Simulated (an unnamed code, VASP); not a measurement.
# Ni (zigzag Ni chain) in two plane-wave programs, part 2 of 2

One calculation is typed for both programs; each brings its own data sets. How far apart do they land? Of the first pair: The structure shown is the start of the unnamed-code relaxation below; VASP solves that cell, so the two are compared at the walk's first step.

VASP 6.6.1 and the unnamed code.

So far: Starting point; the unnamed code: relaxation, PBE; VASP: single point, PBE, start cell, pair 1.

## Step 3: VASP: single point, PBE, start cell, pair 1 (continued)

Level of this step: PBE, spin-polarised from a ferromagnetic start; plane waves and PAW (Ni) (VASP).

Numbers of over 12 decimals in the logs are rounded to 6 here.

OUTCAR, selected parts (step 3):

```text
ion  position               nearest neighbor table
   1  0.439  0.500  0.000-   2 2.36   2 2.36
   2  0.561  0.500  0.500-   1 2.36   1 2.36

  LATTYP: Found a simple orthorhombic cell.
 ALAT       =     4.1604490000
 B/A-ratio  =     1.8026900462
 C/A-ratio  =     2.1632280554

 Subroutine GETGRP returns: Found  8 space group operations
 (whereof  4 operations were pure point group operations)

The static configuration has the point symmetry C_2v.
 The point group associated with its full space group is D_2h.

 Found     11 irreducible k-points:

   k-points           NKPTS =     11   k-points in BZ     NKDIM =     11   number of bands    NBANDS=     19

   dimension x,y,z NGX =    70 NGY =   56 NGZ =   32
   dimension x,y,z NGXF=   140 NGYF=  112 NGZF=   64

   ENCUT  =  520.0 eV  38.22 Ry    6.18 a.u.  16.73 13.95  7.74*2*pi/ulx,y,z

   NELECT =      20.0000    total number of electrons

 k-points in reciprocal lattice and weights: Automatic mesh
   0.00000000  0.00000000  0.00000000       0.050
   0.00000000  0.00000000  0.05000000       0.100
   0.00000000  0.00000000  0.10000000       0.100
   0.00000000  0.00000000  0.15000000       0.100
   0.00000000  0.00000000  0.20000000       0.100
   0.00000000  0.00000000  0.25000000       0.100
   0.00000000  0.00000000  0.30000000       0.100
   0.00000000  0.00000000  0.35000000       0.100
   0.00000000  0.00000000  0.40000000       0.100
   0.00000000  0.00000000  0.45000000       0.100
   0.00000000  0.00000000  0.50000000       0.050

 average (electrostatic) potential at core
       1 -94.1845       2 -94.1845

 E-fermi :  -3.4158

 spin component 1
 k-point     1 :       0.0000    0.0000    0.0000
  band No.  band energies     occupation
    ...
      7      -4.7236      1.00000
      8      -4.7230      1.00000
      9      -4.5406      1.00000
     10      -4.5294      1.00000
     11      -4.1760      1.00000
     12      -1.7683      0.00000
     13      -0.7573      0.00000
     14       0.3298      0.00000
     15       1.6493      0.00000
     16       2.0911      0.00000
    ...

 k-point     2 :       0.0000    0.0000    0.0500
  band No.  band energies     occupation
    ...
      7      -4.7400      1.00000
      8      -4.6902      1.00000
      9      -4.5343      1.00000
     10      -4.5093      1.00000
     11      -4.1779      1.00000
     12      -1.7468      0.00000
     13      -0.7295      0.00000
     14       0.3496      0.00000
     15       1.6695      0.00000
     16       1.8725      0.00000
    ...

 k-point     3 :       0.0000    0.0000    0.1000
  band No.  band energies     occupation
    ...
      7      -4.7289      1.00000
      8      -4.6660      1.00000
      9      -4.5197      1.00000
     10      -4.4622      1.00000
     11      -4.1836      1.00000
     12      -1.6832      0.00000
     13      -0.6470      0.00000
     14       0.4090      0.00000
     15       1.3592      0.00000
     16       1.7299      0.00000
    ...

 k-point     4 :       0.0000    0.0000    0.1500
  band No.  band energies     occupation
    ...
      7      -4.7114      1.00000
      8      -4.6407      1.00000
      9      -4.5039      1.00000
     10      -4.4069      1.00000
     11      -4.1929      1.00000
     12      -1.5801      0.00000
     13      -0.5116      0.00000
     14       0.5074      0.00000
     15       0.7360      0.00000
     16       1.8295      0.00000
    ...

 k-point     5 :       0.0000    0.0000    0.2000
  band No.  band energies     occupation
    ...
      7      -4.6887      1.00000
      8      -4.6089      1.00000
      9      -4.4913      1.00000
     10      -4.3529      1.00000
     11      -4.2056      1.00000
     12      -1.4476      0.00000
     13      -0.3261      0.00000
     14       0.1004      0.00000
     15       0.6439      0.00000
     16       1.9657      0.00000
    ...

 k-point     6 :       0.0000    0.0000    0.2500
  band No.  band energies     occupation
    ...
      7      -4.6623      1.00000
      8      -4.5664      1.00000
      9      -4.4837      1.00000
     10      -4.3031      1.00000
     11      -4.2211      1.00000
     12      -1.3346      0.00000
     13      -0.4623      0.00000
     14      -0.0937      0.00000
     15       0.8149      0.00000
     16       2.1293      0.00000
    ...

  Total       -0.8427820     -0.1916293     -5.0284510      0.0000000      0.0000000      0.0000000
  in kB       -4.8081926     -1.0932728    -28.6880366      0.0000000      0.0000000      0.0000000
  external PRESSURE =     -11.5298340 kB  Pullay stress =       0.0000000 kB

  energy-cutoff  :      520.00
  volume of cell :      280.83
      direct lattice vectors                 reciprocal lattice vectors
     9.000000000  0.000000000  0.000000000     0.111111111  0.000000000  0.000000000
     0.000000000  7.500000000  0.000000000     0.000000000  0.133333333  0.000000000
     0.000000000  0.000000000  4.160449000     0.000000000  0.000000000  0.240358673

 POSITION                                       TOTAL-FORCE (eV/Angst)
 -----------------------------------------------------------------------------------
      3.94696      3.75000      0.00000         0.707251      0.000000      0.000000
      5.05304      3.75000      2.08023        -0.707251      0.000000      0.000000
 -----------------------------------------------------------------------------------
    total drift:                                0.000020      0.000000     -0.000029

  FREE ENERGIE OF THE ION-ELECTRON SYSTEM (eV)
  ---------------------------------------------------
  free  energy   TOTEN  =        -5.6949598677 eV

  energy  without entropy=       -5.6552424286  energy(sigma->0) =       -5.67510115

 total charge
# of ion       s       p       d       tot
------------------------------------------
    1        0.495   0.106   8.297   8.897
    2        0.495   0.106   8.297   8.897
--------------------------------------------------
tot          0.989   0.212  16.593  17.794

 magnetization (x)
# of ion       s       p       d       tot
------------------------------------------
    1       -0.012  -0.007   1.036   1.017
    2       -0.012  -0.007   1.036   1.017
--------------------------------------------------
tot         -0.025  -0.014   2.072   2.033

[... 6 further parts left out ...]
```

The magnetic state follows from one typed start and may not be the lowest.

## Step 4: Comparison

Known differences besides the potentials themselves: VASP starts from the moments at which the unnamed code ended; the data sets hold 36 valence electrons in the unnamed code (on its default PAW (the set named soft_2) files) and 20 in VASP; the cutoff is 420 eV in the unnamed code and 520 eV in VASP. Total energies have different zeros and are not compared.

Forces (eV/Å; atoms numbered as in POSCAR):

```tsv
atom	unnamed code x, y, z	VASP x, y, z
Ni1	0.739, 0.000, 0.000	0.707, 0.000, 0.000
Ni2	-0.739, 0.000, 0.000	-0.707, 0.000, 0.000
```

The forces differ by 19 meV/Å r.m.s., which is 4.6 % of the r.m.s. force of 0.408 eV/Å (both taken over all components). Moments aren't recorded for both runs of this pair, so they may hold unlike magnetic states.

## Step 5: Further runs

Further runs change the set-up of one program: the unnamed code's method, potentials or start, or VASP's data sets, cutoff or form of LDA. The table gives that difference for each run.

```tsv
run	r.m.s. force difference (meV/Å)
as above	19
VASP with the data sets Ni_sv_GW and a cutoff of 510 eV	10
```

## Step 6: unnamed code: relaxation, PBE

This run makes the geometry at which the two programs are then compared. The cell compared in this pair holds 155.76 Å³, against 280.83 Å³ for the pair before.

The structure compared here is the end of the unnamed-code relaxation.

This is the run of step 2 again, met here at its other cell.

## Step 7: VASP: single point, PBE, cell relaxed in part, pair 2

The same cell, functional, mesh and smearing now go to VASP, with its own data sets.

Input file INCAR:

```
SYSTEM = Ni
PREC = Accurate
ENCUT = 600
EDIFF = 1E-06
NELM = 200
ISMEAR = -1
SIGMA = 0.05
LREAL = .FALSE.
ALGO = Normal
GGA = PE
NBANDS = 19
ISPIN = 2
MAGMOM = 0.95 0.95
LASPH = .TRUE.
LMAXMIX = 4
LORBIT = 11
LWAVE = .FALSE.
LCHARG = .FALSE.
ISIF = 2
GGA_COMPAT = .FALSE.
KPAR = 2
```

Input file POSCAR:

```
Ni
1.0
    9.0000000000      0.0000000000      0.0000000000
    0.0000000000      7.5000000000      0.0000000000
    0.0000000000      0.0000000000      2.3075237944
Ni
2
Direct
    0.3891080378      0.5000000000      0.0000000000
    0.6108919622      0.5000000000      0.5000000000
```

Input file KPOINTS:

```
Automatic mesh
0
Gamma
1 1 20
0 0 0
```

Potentials, in the order of the species: Ni (PBE family, release 64).

Started as:

```sh
mpirun -np 2 vasp_std
```

The log of the run:

```text
[... set-up lines as in an earlier step ...]
 entering main loop
       N       E                     dE             d eps       ncg     rms          rms(c)
DAV:   1     0.105831676142E+03    0.10583E+03   -0.77922E+03   836   0.932E+02
DAV:   2    -0.399225174892E+01   -0.10982E+03   -0.10103E+03   851   0.199E+02
DAV:   3    -0.785313277723E+01   -0.38609E+01   -0.37958E+01   985   0.496E+01
DAV:   4    -0.789571571422E+01   -0.42583E-01   -0.42569E-01  1005   0.607E+00
[...]
DAV:  20    -0.693647442292E+01   -0.77161E-05   -0.12416E-06   851   0.104E-02    0.223E-03
DAV:  21    -0.693647631894E+01   -0.18960E-05   -0.44484E-07   731   0.583E-03    0.116E-03
DAV:  22    -0.693647661587E+01   -0.29693E-06   -0.97285E-08   739   0.249E-03
   1 F= -.69364766E+01 E0= -.69150064E+01  d E =-.429405E-01  mag=     1.9459
```

OUTCAR, selected parts (step 7):

```text
  Total        0.0662778     -0.1273162      0.0828632      0.0000000      0.0000000      0.0000000
  in kB        0.6817561     -1.3096174      0.8523588      0.0000000      0.0000000      0.0000000
  external PRESSURE =       0.0748325 kB  Pullay stress =       0.0000000 kB

 POSITION                                       TOTAL-FORCE (eV/Angst)
 -----------------------------------------------------------------------------------
      3.50197      3.75000      0.00000        -0.009810      0.000000      0.000000
      5.49803      3.75000      1.15376         0.009810      0.000000      0.000000
 -----------------------------------------------------------------------------------
    total drift:                                0.000000      0.000000      0.000000

  FREE ENERGIE OF THE ION-ELECTRON SYSTEM (eV)
  ---------------------------------------------------
  free  energy   TOTEN  =        -6.9364766159 eV

  energy  without entropy=       -6.8935361128  energy(sigma->0) =       -6.91500636

 magnetization (x)
# of ion       s       p       d       tot
------------------------------------------
    1        0.016  -0.000   0.921   0.936
    2        0.016  -0.000   0.921   0.936
--------------------------------------------------
tot          0.032  -0.001   1.841   1.872

[... 1 part as in an earlier step ...]

[... 2 further parts left out ...]
[key lines of the parts left out:]
E-fermi :  -2.6036
```

## Step 8: Side by side

What differs besides the data sets and the points named for the pairs above, as far as they apply: the data sets hold 36 valence electrons in the unnamed code (on its default PAW (the set named soft_2) files) and 20 in VASP; the cutoff is 420 eV in the unnamed code and 600 eV in VASP; the unnamed code's pressure holds a Pulay correction, VASP's none; site moments are counted in spheres of each program's own size. Total energies have different zeros and are not compared.

Compared:

```tsv
quantity	unnamed code	VASP	difference
pressure (GPa)	-0.01	0.01	-0.01
total moment (μB)	1.97	1.95	+0.02
moment on Ni1 (μB)	0.95	0.94	+0.01
moment on Ni2 (μB)	0.95	0.94	+0.01
```

The largest component of a force difference here is 4 meV/Å.

## Step 9: Outcome

| Item | Value |
| --- | --- |
| r.m.s. force difference (single point, PBE, start cell, pair 1) | 4.6 % of the r.m.s. force |
| difference in total moment (single point, PBE, cell relaxed in part, pair 2) | 0.020 μB |

The r.m.s. force difference is 4.6 % of the r.m.s. force (single point, PBE, start cell, pair 1), beyond the 3 % picked in this series as the mark of a large difference. The data sets hold unlike numbers of valence electrons (36 in the unnamed code and 20 in VASP), so part of the differences may come from the potentials. Single point, PBE, start cell, pair 1, VASP with the data sets Ni_sv_GW and a cutoff of 510 eV: r.m.s. force difference goes from 19 to 10 meV/Å. How closely two codes agree says nothing of how well the functional describes the real material.

[Lines on the potential files, build, host, timing and source positions are cut from VASP's logs without a mark.]

[Logs are printed without paths, hosts, clocks, repeated set-up lines and the standing remarks that a program may print on its own settings, such as how far it seeks lower states.]

[Hosts, paths, dates, database ids (printed as entryN), source tags and the programs' standing remarks are cut or masked in the printed files.]

[VASP runs that did not converge can be left out without a line of their own.]
